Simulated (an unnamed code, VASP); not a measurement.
# Mg (Mg(0001) film of 5 layers): VASP beside the unnamed code

One calculation is typed for both programs; each brings its own data sets. How far apart do they land? The cell is taken from a series of runs on this material, whose earlier steps may have relaxed, scaled, displaced or heated it; both programs get it as it stands.

Program: the unnamed code. Level of theory: plane waves, with VASP 6.6.1 beside it; PBEsol with D4. Results are calculated unless marked as measured.

## 1. Set-up

The cell holds 5 atoms: 5 Mg. Its edges and angles: a = 3.139 Å, b = 3.139 Å, c = 44.729 Å, α = 90.0°, β = 90.0°, γ = 120.0°. It derives from Mg. Vacuum lies along c.

## 2. VASP: zone-centre phonons, PBEsol with D4

Second derivatives magnify differences that forces hide, and they need a tight electronic threshold.

Lines of VASP's logs that name or quote its potential files are left out.

Input file INCAR:

```
SYSTEM = Mg
PREC = Accurate
ENCUT = 600
EDIFF = 1E-08
NELM = 120
ISMEAR = 1
SIGMA = 0.2
LREAL = .FALSE.
ALGO = Normal
GGA = PS
IVDW = 13
NBANDS = 11
LORBIT = 11
LWAVE = .FALSE.
LCHARG = .FALSE.
ISIF = 2
IBRION = 6
NFREE = 2
POTIM = 0.015
NSW = 1
LASPH = .TRUE.
GGA_COMPAT = .FALSE.
NELMDL = -8
KPAR = 2
```

Input file POSCAR:

```
Mg
1.0
    3.1392282616      0.0000000000      0.0000000000
   -1.5696141308      2.7186514229      0.0000000000
    0.0000000000      0.0000000000     44.7290752822
Mg
5
Direct
    0.3333333333      0.6666666667      0.1251680526
    0.6666666666      0.3333333334      0.1831799775
    0.3333333333      0.6666666667      0.2399394562
    0.6666666666      0.3333333334      0.2966989349
    0.3333333333      0.6666666667      0.3547108598
```

Input file KPOINTS:

```
Automatic mesh
0
Gamma
9 9 1
0 0 0
```

Potentials, in the order of the species: Mg (PBE family, release 64).

Run with:

```bash
> mpirun -np 2 vasp_std
```

Numbers of over 12 decimals in the logs are rounded to 6 here.

The program printed:

```text
[banner, memory and clock lines left out]
running    2 mpi-ranks, on    1 nodes
 distrk:  each k-point on    1 cores,    2 groups
 distr:  one band on    1 cores,    1 groups

 POSCAR found type information on POSCAR Mg
 POSCAR found :  1 types and       5 ions
|                                                                             |
|               ----> ADVICE to this user running VASP <----                  |
|                                                                             |
|     You enforced a specific xc type in the INCAR file but a different       |
|     [... a line on the potential file left out ...]
|     I HOPE YOU KNOW WHAT YOU ARE DOING!                                     |
|                                                                             |

 LDA part: xc-table for (Slater+PW92), standard interpolation
 POSCAR, INCAR and KPOINTS ok, starting setup
 FFT: planning ... GRIDC
 FFT: planning ... GRID_SOFT
 FFT: planning ... GRID
 WAVECAR not read
 entering main loop
       N       E                     dE             d eps       ncg     rms          rms(c)
DAV:   1     0.255538371840E+02    0.25554E+02   -0.29931E+03   264   0.644E+02
DAV:   2    -0.728917504258E+01   -0.32843E+02   -0.29027E+02   409   0.786E+01
DAV:   3    -0.814053051659E+01   -0.85136E+00   -0.83859E+00   356   0.141E+01
DAV:   4    -0.815731171823E+01   -0.16781E-01   -0.16774E-01   353   0.244E+00
DAV:   5    -0.815786949567E+01   -0.55778E-03   -0.55776E-03   361   0.443E-01
DAV:   6    -0.815790173478E+01   -0.32239E-04   -0.32239E-04   414   0.957E-02
DAV:   7    -0.815790259429E+01   -0.85952E-06   -0.85922E-06   398   0.134E-02
DAV:   8    -0.815790265672E+01   -0.62428E-07   -0.62448E-07   401   0.259E-03    0.173E+00
DAV:   9    -0.798926742971E+01    0.16864E+00   -0.22382E+00   282   0.397E+00    0.114E+00
DAV:  10    -0.793438331791E+01    0.54884E-01   -0.76494E-01   291   0.262E+00    0.725E-01
DAV:  11    -0.790993991698E+01    0.24443E-01   -0.14828E-01   314   0.123E+00    0.143E-01
DAV:  12    -0.790964240461E+01    0.29751E-03   -0.88563E-03   325   0.476E-01    0.522E-02
DAV:  13    -0.790968900152E+01   -0.46597E-04   -0.70974E-04   350   0.139E-01    0.244E-02
DAV:  14    -0.790972816225E+01   -0.39161E-04   -0.93031E-05   319   0.484E-02    0.123E-02
[...]
DAV:  20    -0.790982533571E+01   -0.11999E-04   -0.35974E-07   285   0.167E-03    0.280E-04
DAV:  21    -0.790983071409E+01   -0.53784E-05   -0.16028E-07   305   0.953E-04    0.180E-04
DAV:  22    -0.790983521852E+01   -0.45044E-05   -0.10275E-07   285   0.703E-04    0.732E-05
DAV:  23    -0.790983575959E+01   -0.54107E-06   -0.83647E-09   282   0.243E-04    0.417E-05
DAV:  24    -0.790983642001E+01   -0.66042E-06   -0.13746E-08   258   0.219E-04    0.139E-05
DAV:  25    -0.790983647929E+01   -0.59286E-07   -0.18509E-10   237   0.492E-05    0.738E-06
DAV:  26    -0.790983652719E+01   -0.47893E-07   -0.46682E-10   199   0.462E-05    0.196E-06
DAV:  27    -0.790983653406E+01   -0.68767E-08    0.11896E-10   222   0.147E-05
   1 F= -.81475242E+01 E0= -.81427687E+01  d E =-.142665E-01
[... from here on, the cycles between the ionic steps are left out ...]
   2 F= -.81474814E+01 E0= -.81427263E+01  d E =-.142655E-01
   7 F= -.81474374E+01 E0= -.81426826E+01  d E =-.142645E-01
   8 F= -.81471804E+01 E0= -.81424328E+01  d E =-.142426E-01
   9 F= -.81471929E+01 E0= -.81424257E+01  d E =-.143018E-01
  10 F= -.81474289E+01 E0= -.81426739E+01  d E =-.142648E-01
  11 F= -.81474289E+01 E0= -.81426740E+01  d E =-.142648E-01
  12 F= -.81471753E+01 E0= -.81424190E+01  d E =-.142690E-01
 Finite differences progress:
  Degree of freedom:   6/  6
  Displacement:        1/  2
  Total:              11/ 12
 bond charge predicted
       N       E                     dE             d eps       ncg     rms          rms(c)
DAV:   1    -0.790998110175E+01   -0.49365E-03   -0.59516E-02   267   0.129E+00    0.626E-02
DAV:   2    -0.791475045930E+01   -0.47694E-02   -0.76444E-02   332   0.704E-01    0.158E-01
DAV:   3    -0.790951735765E+01    0.52331E-02   -0.60256E-02   332   0.613E-01    0.215E-02
DAV:   4    -0.790948109475E+01    0.36263E-04   -0.59424E-04   306   0.957E-02    0.943E-03
DAV:   5    -0.790948481657E+01   -0.37218E-05   -0.34191E-05   354   0.343E-02    0.335E-03
DAV:   6    -0.790948534133E+01   -0.52477E-06   -0.45521E-06   322   0.956E-03    0.141E-03
DAV:   7    -0.790948562853E+01   -0.28719E-06   -0.18489E-06   340   0.528E-03    0.452E-04
DAV:   8    -0.790948594212E+01   -0.31360E-06   -0.24259E-07   324   0.235E-03    0.210E-04
DAV:   9    -0.790948645627E+01   -0.51415E-06   -0.29594E-08   302   0.913E-04    0.690E-05
DAV:  10    -0.790948658639E+01   -0.13011E-06   -0.26155E-09   266   0.280E-04    0.545E-05
DAV:  11    -0.790948707168E+01   -0.48529E-06   -0.76264E-09   252   0.239E-04    0.292E-05
DAV:  12    -0.790948716765E+01   -0.95970E-07   -0.36174E-10   257   0.857E-05    0.218E-05
DAV:  13    -0.790948733686E+01   -0.16920E-06   -0.25974E-09   252   0.959E-05    0.778E-06
DAV:  14    -0.790948734760E+01   -0.10747E-07    0.12466E-10   254   0.227E-05    0.517E-06
DAV:  15    -0.790948737211E+01   -0.24507E-07    0.30074E-11   211   0.250E-05    0.229E-06
DAV:  16    -0.790948737631E+01   -0.42060E-08    0.14585E-10   210   0.124E-05
  13 F= -.81471752E+01 E0= -.81424189E+01  d E =-.142690E-01
 Finite differences progress:
  Degree of freedom:   6/  6
  Displacement:        2/  2
  Total:              12/ 12
```

OUTCAR, selected parts (step 2):

```text
ion  position               nearest neighbor table
   1  0.333  0.667  0.125-   2 3.17   2 3.17   2 3.17
   2  0.667  0.333  0.183-   3 3.12   3 3.12   3 3.12   1 3.17   1 3.17   1 3.17
   3  0.333  0.667  0.240-   2 3.12   4 3.12   2 3.12   4 3.12   2 3.12   4 3.12
   4  0.667  0.333  0.297-   3 3.12   3 3.12   3 3.12   5 3.17   5 3.17   5 3.17
   5  0.333  0.667  0.355-   4 3.17   4 3.17   4 3.17

  LATTYP: Found a hexagonal cell.
 ALAT       =     3.1392282616
 C/A-ratio  =    14.2484303640

 Subroutine GETGRP returns: Found 12 space group operations
 (whereof  6 operations were pure point group operations)

The static configuration has the point symmetry C_3v.
 The point group associated with its full space group is D_3h.

 Found     12 irreducible k-points:

   k-points           NKPTS =     12   k-points in BZ     NKDIM =     12   number of bands    NBANDS=     11

   dimension x,y,z NGX =    28 NGY =   28 NGZ =  360
   dimension x,y,z NGXF=    56 NGYF=   56 NGZF=  720

   ENCUT  =  600.0 eV  44.10 Ry    6.64 a.u.   6.27  6.27 89.34*2*pi/ulx,y,z

   NELECT =      10.0000    total number of electrons

 k-points in reciprocal lattice and weights: Automatic mesh
   0.00000000  0.00000000  0.00000000       0.012
   0.11111111  0.00000000  0.00000000       0.074
   0.22222222  0.00000000  0.00000000       0.074
   0.33333333  0.00000000  0.00000000       0.074
   0.44444444  0.00000000  0.00000000       0.074
   0.11111111  0.11111111  0.00000000       0.074
   0.22222222  0.11111111  0.00000000       0.148
   0.33333333  0.11111111  0.00000000       0.148
   0.44444444  0.11111111  0.00000000       0.074
   0.22222222  0.22222222  0.00000000       0.074
   0.33333333  0.22222222  0.00000000       0.148
   0.33333333  0.33333333  0.00000000       0.025

 average (electrostatic) potential at core
       1 -43.4940       2 -43.2225       3 -43.1461       4 -43.2398       5 -43.4991

 E-fermi :  -1.8025

 k-point     1 :       0.0000    0.0000    0.0000
  band No.  band energies     occupation
    ...
      2      -8.1707      2.00000
      3      -7.2713      2.00000
      4      -6.0530      2.00000
      5      -4.4731      2.00000
      6      -3.0465      2.00000
      7      -1.0673     -0.00000
      8       0.5218     -0.00000
      9       1.5428     -0.00000
     10       1.9551     -0.00000
     11       1.9571     -0.00000

 k-point     2 :       0.1111    0.0000    0.0000
  band No.  band energies     occupation
    ...
      2      -7.9205      2.00000
      3      -7.0229      2.00000
      4      -5.8067      2.00000
      5      -4.2283      2.00000
      6      -2.8132      2.00000
      7      -0.8325     -0.00000
      8       0.7571     -0.00000
      9       1.7857     -0.00000
     10       2.2039      0.00000
     11       2.2063      0.00000

 k-point     3 :       0.2222    0.0000    0.0000
  band No.  band energies     occupation
    ...
      2      -7.1740      2.00000
      3      -6.2820      2.00000
      4      -5.0729      2.00000
      5      -3.5015      2.00000
      6      -2.1131      2.05048
      7      -0.1504     -0.00000
      8       1.4279     -0.00000
      9       2.4866      0.00000
     10       2.9216      0.00000
     11       2.9537      0.00000

  DFT-D4 for vdW energy calculation

  Edisp (eV):   -0.23769

  Total      -0.03048    -0.03048    -0.02169     0.00000     0.00000     0.00000
  in kB      -0.12792    -0.12792    -0.09105     0.00000     0.00000     0.00000
  external pressure =       -0.12 kB  Pullay stress =        0.00 kB

  energy-cutoff  :      600.00
  volume of cell :      381.74
[...]
POSITION                                       TOTAL-FORCE (eV/Angst)
 -----------------------------------------------------------------------------------
     -0.00000      1.81243      5.59865        -0.000000     -0.000000      0.003805
      1.56961      0.90622      8.19347        -0.000000      0.000000     -0.025666
     -0.00000      1.81243     10.71727        -0.000000      0.000000      0.046522
      1.56961      0.90622     13.27107         0.000000     -0.000000     -0.023875
     -0.00000      1.81243     15.86589         0.000000     -0.000000     -0.000786
 -----------------------------------------------------------------------------------
    total drift:                               -0.000000      0.000000      0.000005

  FREE ENERGIE OF THE ION-ELECTRON SYSTEM (eV)
  ---------------------------------------------------
  free  energy   TOTEN  =        -8.1471752349 eV

  energy  without entropy=       -8.1329062553  energy(sigma->0) =       -8.14241891

 Eigenvectors and eigenvalues of the dynamical matrix
 ----------------------------------------------------

   1 f  =    7.588607 THz    47.680623 2PiTHz  253.128679 cm-1    31.383942 meV
             X         Y         Z           dx          dy          dz
     -0.000000  1.812434  5.598651    -0.000000   -0.000000    0.180722
      1.569614  0.906217  8.193471     0.000000    0.000000   -0.505864
     -0.000000  1.812434 10.732270    -0.000000   -0.000000    0.650294
      1.569614  0.906217 13.271069    -0.000000   -0.000000   -0.505864
     -0.000000  1.812434 15.865889     0.000000    0.000000    0.180722

   2 f  =    6.010897 THz    37.767581 2PiTHz  200.501947 cm-1    24.859062 meV
             X         Y         Z           dx          dy          dz
     -0.000000  1.812434  5.598651    -0.000000   -0.000000    0.347934
      1.569614  0.906217  8.193471     0.000000    0.000000   -0.615583
     -0.000000  1.812434 10.732270     0.000000   -0.000000    0.000000
      1.569614  0.906217 13.271069    -0.000000   -0.000000    0.615583
     -0.000000  1.812434 15.865889     0.000000    0.000000   -0.347934

   3 f  =    4.257268 THz    26.749205 2PiTHz  142.007181 cm-1    17.606639 meV
             X         Y         Z           dx          dy          dz
     -0.000000  1.812434  5.598651    -0.000000    0.000000    0.517052
      1.569614  0.906217  8.193471     0.000000   -0.000000   -0.209996
     -0.000000  1.812434 10.732270    -0.000000    0.000000   -0.614098
      1.569614  0.906217 13.271069     0.000000   -0.000000   -0.209996
     -0.000000  1.812434 15.865889    -0.000000    0.000000    0.517052

   4 f  =    3.741832 THz    23.510621 2PiTHz  124.814067 cm-1    15.474965 meV
             X         Y         Z           dx          dy          dz
     -0.000000  1.812434  5.598651     0.000001   -0.145998    0.000000
      1.569614  0.906217  8.193471    -0.000003    0.490861   -0.000000
     -0.000000  1.812434 10.732270     0.000004   -0.689551   -0.000000
      1.569614  0.906217 13.271069    -0.000003    0.490861   -0.000000
     -0.000000  1.812434 15.865889     0.000001   -0.145998    0.000000

   5 f  =    3.741832 THz    23.510621 2PiTHz  124.814067 cm-1    15.474965 meV
             X         Y         Z           dx          dy          dz
     -0.000000  1.812434  5.598651     0.145998    0.000001    0.000000
      1.569614  0.906217  8.193471    -0.490861   -0.000003    0.000000
     -0.000000  1.812434 10.732270     0.689551    0.000004   -0.000000
      1.569614  0.906217 13.271069    -0.490861   -0.000003   -0.000000
     -0.000000  1.812434 15.865889     0.145998    0.000001    0.000000

   6 f  =    3.191965 THz    20.055705 2PiTHz  106.472479 cm-1    13.200899 meV
             X         Y         Z           dx          dy          dz
     -0.000000  1.812434  5.598651     0.000000    0.352892    0.000000
      1.569614  0.906217  8.193471    -0.000000   -0.612754    0.000000
     -0.000000  1.812434 10.732270     0.000000    0.000000   -0.000000
      1.569614  0.906217 13.271069     0.000000    0.612754    0.000000
     -0.000000  1.812434 15.865889    -0.000000   -0.352892    0.000000

   7 f  =    3.191965 THz    20.055705 2PiTHz  106.472479 cm-1    13.200899 meV
             X         Y         Z           dx          dy          dz
     -0.000000  1.812434  5.598651     0.352892   -0.000000   -0.000000
      1.569614  0.906217  8.193471    -0.612754    0.000000    0.000000
     -0.000000  1.812434 10.732270     0.000000    0.000000    0.000000
      1.569614  0.906217 13.271069     0.612754   -0.000000   -0.000000
     -0.000000  1.812434 15.865889    -0.352892    0.000000   -0.000000

   8 f  =    2.799193 THz    17.587845 2PiTHz   93.371012 cm-1    11.576525 meV
             X         Y         Z           dx          dy          dz
     -0.000000  1.812434  5.598651     0.000000    0.000000   -0.615583
      1.569614  0.906217  8.193471    -0.000000   -0.000000   -0.347934
     -0.000000  1.812434 10.732270    -0.000000   -0.000000    0.000000
      1.569614  0.906217 13.271069     0.000000    0.000000    0.347934
     -0.000000  1.812434 15.865889     0.000000    0.000000    0.615583

   9 f  =    2.395660 THz    15.052378 2PiTHz   79.910630 cm-1     9.907651 meV
             X         Y         Z           dx          dy          dz
     -0.000000  1.812434  5.598651    -0.000003   -0.527973    0.000000
      1.569614  0.906217  8.193471     0.000001    0.243008   -0.000000
     -0.000000  1.812434 10.732270     0.000003    0.569547    0.000000
      1.569614  0.906217 13.271069     0.000001    0.243008    0.000000
     -0.000000  1.812434 15.865889    -0.000003   -0.527973    0.000000

  10 f  =    2.395660 THz    15.052378 2PiTHz   79.910630 cm-1     9.907651 meV
             X         Y         Z           dx          dy          dz
     -0.000000  1.812434  5.598651     0.527973   -0.000003    0.000000
      1.569614  0.906217  8.193471    -0.243008    0.000001    0.000000
     -0.000000  1.812434 10.732270    -0.569547    0.000003    0.000000
      1.569614  0.906217 13.271069    -0.243008    0.000001   -0.000000
     -0.000000  1.812434 15.865889     0.527973   -0.000003    0.000000

  11 f  =    1.322324 THz     8.308408 2PiTHz   44.107986 cm-1     5.468691 meV
             X         Y         Z           dx          dy          dz
     -0.000000  1.812434  5.598651     0.000011    0.612754    0.000000
      1.569614  0.906217  8.193471     0.000006    0.352892    0.000000
     -0.000000  1.812434 10.732270    -0.000000    0.000000    0.000000
      1.569614  0.906217 13.271069    -0.000006   -0.352892    0.000000
     -0.000000  1.812434 15.865889    -0.000011   -0.612754    0.000000

  12 f  =    1.322324 THz     8.308408 2PiTHz   44.107986 cm-1     5.468691 meV
             X         Y         Z           dx          dy          dz
     -0.000000  1.812434  5.598651     0.612754   -0.000011   -0.000000
      1.569614  0.906217  8.193471     0.352892   -0.000006   -0.000000
     -0.000000  1.812434 10.732270    -0.000000   -0.000000   -0.000000
      1.569614  0.906217 13.271069    -0.352892    0.000006   -0.000000
     -0.000000  1.812434 15.865889    -0.612754    0.000011   -0.000000

  13 f/i=    0.000041 THz     0.000257 2PiTHz    0.001363 cm-1     0.000169 meV
             X         Y         Z           dx          dy          dz
     -0.000000  1.812434  5.598651    -0.000000    0.000000   -0.447210
      1.569614  0.906217  8.193471    -0.000000    0.000000   -0.447217
     -0.000000  1.812434 10.732270    -0.000000    0.000000   -0.447215
      1.569614  0.906217 13.271069    -0.000000    0.000000   -0.447217
     -0.000000  1.812434 15.865889    -0.000000    0.000000   -0.447210

  14 f/i=    0.000505 THz     0.003174 2PiTHz    0.016849 cm-1     0.002089 meV
             X         Y         Z           dx          dy          dz
     -0.000000  1.812434  5.598651     0.429680    0.123711   -0.000000
      1.569614  0.906217  8.193471     0.429759    0.123733   -0.000000
     -0.000000  1.812434 10.732270     0.429902    0.123775   -0.000000
      1.569614  0.906217 13.271069     0.429759    0.123733   -0.000000
     -0.000000  1.812434 15.865889     0.429680    0.123711   -0.000000

  15 f/i=    0.000505 THz     0.003174 2PiTHz    0.016849 cm-1     0.002089 meV
             X         Y         Z           dx          dy          dz
     -0.000000  1.812434  5.598651     0.123711   -0.429680   -0.000000
      1.569614  0.906217  8.193471     0.123733   -0.429759   -0.000000
     -0.000000  1.812434 10.732270     0.123775   -0.429902   -0.000000
      1.569614  0.906217 13.271069     0.123733   -0.429759   -0.000000
     -0.000000  1.812434 15.865889     0.123711   -0.429680   -0.000000

 ELASTIC MODULI CONTR FROM IONIC RELAXATION (kBar)
 Direction    XX          YY          ZZ          XY          YZ          ZX
 --------------------------------------------------------------------------------
 XX         -12.3156      8.1275    -19.1174      0.0000      0.0000     -0.0000
 YY           8.1275    -12.3156    -19.1174     -0.0000     -0.0000      0.0000
 ZZ         -19.1174    -19.1174   -216.7652      0.0000      0.0000     -0.0000
 XY           0.0000     -0.0000      0.0000    -10.2216     -0.0000      0.0000
 YZ           0.0000     -0.0000      0.0000     -0.0000    -48.5252     -0.0000
 ZX          -0.0000      0.0000     -0.0000      0.0000     -0.0000    -48.5252
 --------------------------------------------------------------------------------

 total charge
# of ion       s       p       d       tot
------------------------------------------
    1        0.217   0.117   0.008   0.342
    2        0.211   0.134   0.013   0.358
    3        0.213   0.137   0.013   0.362
    4        0.211   0.134   0.013   0.358
    5        0.217   0.117   0.008   0.342
--------------------------------------------------
tot          1.068   0.638   0.055   1.761

[... 3 further parts left out ...]
```

Dispersion corrections of this kind ignore metallic screening and tend to overbind metals.

Levels, forces or a CONTCAR printed for this step are those of its last displaced cell, not of the structure at rest.

[end of part 1 of 2]

[Lines on the potential files, build, host, timing and source positions are cut from VASP's logs without a mark.]

[Logs are printed without paths, hosts, clocks, repeated set-up lines and the standing remarks that a program may print on its own settings, such as how far it seeks lower states.]

[Hosts, paths, dates, database ids (printed as entryN), source tags and the programs' standing remarks are cut or masked in the printed files.]

[VASP runs that did not converge can be left out without a line of their own.]
